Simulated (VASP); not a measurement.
VASP 6.6.1 run: SiC

INCAR

```
IBRION = -1
GGA = PE
ISMEAR = -1
NSW = 0
ISIF = 2
LCHARG = .FALSE.
LWAVE = .FALSE.
EDIFF = 1E-7
NELM = 61
PREC = Accurate
ENCUT = 520
SIGMA = 0.02
NBANDS = 16
LREAL = .FALSE.
LASPH = .TRUE.
```

KPOINTS

```
KPOINTS created by Atomic Simulation Environment
0
Gamma
1 1 1
0 0 0
```

POSCAR

```
Si C
 1.0000000000000000
     3.1055000000000001   -0.0159000000000000   -0.0740000000000000
    -1.5665000000000000    2.6456000000000000    0.0749000000000000
    -0.1215000000000000    0.0718000000000000    4.9706999999999999
 Si  C
   2   2
Cartesian
  0.0452371000000000  1.7078625399999998  0.1335166400000000
  1.6099187500000001  0.7934805200000000  2.3218537100000001
 -0.0587168500000001  1.6337536200000000  1.9940002900000000
  1.3583877500000001  1.1559161999999998  4.3435488700000002
```

The recommended PBE PAW datasets give the neutral cell 16 valence electrons.

Command

```
mpirun -np 1 vasp_std
```

Problem. How does this run end, and what does it give?

Solution. It converged. Results: gap between bands v and c on the k mesh 2.24 eV; least direct gap on the k mesh 2.24 eV; pressure 35.9 GPa; largest force 5.07 eV/Å. Band v is the last that the valence electrons fill when counted band by band, and c is the next.

OSZICAR

```
N       E                     dE             d eps       ncg     rms          rms(c)
DAV:   1     0.517470161862E+02    0.51747E+02   -0.76553E+03    32   0.851E+02
DAV:   2    -0.150517852030E+02   -0.66799E+02   -0.58119E+02    40   0.152E+02
DAV:   3    -0.186437421942E+02   -0.35920E+01   -0.35537E+01    48   0.358E+01
DAV:   4    -0.186709579650E+02   -0.27216E-01   -0.27215E-01    32   0.369E+00
DAV:   5    -0.186713047526E+02   -0.34679E-03   -0.34678E-03    48   0.401E-01    0.185E+01
DAV:   6    -0.888093797730E+01    0.97904E+01   -0.19485E+01    40   0.256E+01    0.788E+00
DAV:   7    -0.854395117826E+01    0.33699E+00   -0.39929E+00    48   0.104E+01    0.381E+00
DAV:   8    -0.855078857335E+01   -0.68374E-02   -0.11627E-01    32   0.236E+00    0.156E+00
DAV:   9    -0.856509088530E+01   -0.14302E-01   -0.26601E-02    48   0.124E+00    0.340E-01
DAV:  10    -0.856709658254E+01   -0.20057E-02   -0.18784E-03    32   0.311E-01    0.188E-01
DAV:  11    -0.856757731451E+01   -0.48073E-03   -0.41242E-04    48   0.151E-01    0.499E-02
DAV:  12    -0.856761565981E+01   -0.38345E-04   -0.52125E-05    32   0.565E-02    0.142E-02
DAV:  13    -0.856761894928E+01   -0.32895E-05   -0.91504E-06    48   0.212E-02    0.828E-03
DAV:  14    -0.856761932628E+01   -0.37700E-06   -0.85686E-07    48   0.662E-03    0.482E-03
DAV:  15    -0.856761957789E+01   -0.25161E-06   -0.10077E-07    48   0.212E-03    0.158E-03
DAV:  16    -0.856761967889E+01   -0.10100E-06   -0.43513E-08    32   0.160E-03    0.319E-04
DAV:  17    -0.856761970465E+01   -0.25761E-07   -0.10331E-08    40   0.705E-04
   1 F= -.85676197E+01 E0= -.85676197E+01  d E =-.337844E-10
```

These settings aren't sound, so the numbers aren't properties of the crystal.

The fault: one k point for a small cell.

On sound settings PBE gives a gap of 0.78 eV on its mesh and a pressure of 12.4 GPa for the intended cell. This run's energy (σ→0) differs from it by 4977 meV an atom.

Cost: the VASP run behind this (4 atoms in its input) took 2.2 s of wall time on one MPI rank of Intel Xeon 6975P-C. The host was shared, so the time is rough.
